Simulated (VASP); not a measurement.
BBr2:

```
B Br
1.0
    -2.34145    2.34145    2.95941
     2.34145   -2.34145    2.95941
     2.34145    2.34145   -2.95941
B Br
1 2
Direct
  0.00000 0.00000 0.00000
  0.75000 0.25000 0.50000
  0.25000 0.75000 0.50000
```

The cell was built by a generator and needn't be a form met in nature.

```yaml
Program: VASP 6.6.1
Task: relaxation of cell and atoms
Functional: PBE
Potentials_or_basis: VASP PAW PBE potentials, release 64 (B, Br)
Cutoff: 600 eV
k_mesh: 8 × 8 × 8
Occupations: gaussian, width 0.05 eV
Spin: no spin polarisation
```

At the start: pressure 3.5 GPa; volume 21.63 Å³/atom.

**Question.** How do energy, volume and symmetry change on relaxing?

**Answer.** Over 10 steps the energy falls by 82.2 meV/atom and the volume is 25.49 Å³/atom (+17.8 %); space group I4/mmm (No. 139, to 0.05 Å).

The path:
| step | energy change (eV) | largest force (eV/Å) | pressure (GPa) | volume (Å³) |
| --- | --- | --- | --- | --- |
| 1 | 0.0000 | 0.0000 | 3.47 | 64.90 |
| 2 | -0.0900 | 0.0000 | 1.15 | 69.39 |
| 3 | -0.1344 | 0.0000 | -0.92 | 75.30 |
| 4 | -0.2239 | 0.0000 | -0.62 | 76.75 |
| 5 | -0.2447 | 0.0000 | -0.45 | 77.45 |
| 6 | -0.2452 | 0.0000 | -0.40 | 77.58 |
| 7 | -0.2452 | 0.0000 | -0.42 | 77.54 |
| 8 | -0.2466 | 0.0000 | -0.03 | 76.46 |
| 9 | -0.2466 | 0.0000 | -0.04 | 76.45 |
| 10 | -0.2466 | 0.0000 | -0.01 | 76.46 |

Final structure:
```cif
data_structure
_symmetry_space_group_name_H-M 'P 1'
_symmetry_Int_Tables_number 1
_cell_length_a 4.6383
_cell_length_b 4.6383
_cell_length_c 4.6383
_cell_angle_alpha 111.772
_cell_angle_beta 111.772
_cell_angle_gamma 104.961
_cell_volume 76.46
loop_
_atom_site_label
_atom_site_type_symbol
_atom_site_fract_x
_atom_site_fract_y
_atom_site_fract_z
_atom_site_occupancy
B1 B 0.00000 0.00000 0.00000 1
Br1 Br 0.75000 0.25000 0.50000 1
Br2 Br 0.25000 0.75000 0.50000 1
```

Caveat: the volume moved by over 15 % at a fixed basis, so the end points are rough; an odd number of electrons without spin polarisation forces a metal; a magnetic or distorted state may lie lower.

Run time: the PBE cell relaxation behind this (3 atoms in its input) needed 2.4 min of wall time on one MPI rank of Intel Xeon 6975P-C (Granite Rapids). Launch command: `mpirun -np 1 vasp_std > vasp.out`. The host was shared, so the time is rough.
